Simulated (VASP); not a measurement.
A slab of WSe2 (9 atoms) lies on a slab of Ag (16 atoms), which is strained to the upper slab's lattice; vacuum lies outside, and all atoms relax. 3 lateral placings were started. The work of adhesion counts from the two slabs relaxed apart in the same cell; bare or polar faces keep loose bonds or charge there, which raises it. Computed with PBE GGA with D3 dispersion (Becke-Johnson damping), VASP's PBE PAW potentials (set 64) (plane waves; VASP). Run with PREC = Normal, LREAL = Auto, 350 eV cut-off, 5×5×1 Γ-centred mesh, first-order Methfessel-Paxton smearing of 0.10 eV, potentials Ag W Se.

The placing of lowest energy ends as:

```
Ag16W3Se6
1.0
    5.68113     0.00000     0.00000
   -2.84056     4.92000     0.00000
    0.00000     0.00000    28.32777
Ag W Se
16 3 6
Direct
  0.99962   0.99986   0.26649
  0.33408   0.16736   0.35077
  0.16667   0.33333   0.43350
  0.00386   0.00000   0.51664
  0.00024   0.50038   0.26649
  0.33264   0.66673   0.35077
  0.16649   0.83223   0.43344
  0.99614   0.49614   0.51664
  0.50000   0.00000   0.26643
  0.83327   0.16592   0.35077
  0.66574   0.33351   0.43344
  0.50000   0.00000   0.51635
  0.50014   0.49976   0.26649
  0.83333   0.66667   0.35073
  0.66777   0.83426   0.43344
  0.50000   0.50386   0.51664
  0.49994   0.33308   0.67270
  0.83314   0.00006   0.67270
  0.16692   0.66686   0.67270
  0.50006   0.66590   0.73213
  0.50001   0.66657   0.61308
  0.83410   0.33416   0.73213
  0.83343   0.33343   0.61308
  0.16584   0.99994   0.73213
  0.16657   0.99999   0.61308
```

### Question
Give the work of adhesion of this placing, and how much the placing matters.

### Answer
0.91 J/m²; the other placings bind by up to 0.00 J/m² less.
```
placing  work of adhesion (J/m²)  distance between the slabs (Å)  work function on the WSe2 side (eV)  on the Ag side (eV)
-------  -----------------------  ------------------------------  -----------------------------------  -------------------
1                           0.91                            2.73                                 3.92                 4.55
2                           0.91                            2.73                                 3.92                 4.55
3                           0.91                            2.72                                 3.92                 4.56
```

Runs of the series that failed, ran out of time, didn't relax or are held back are left out.
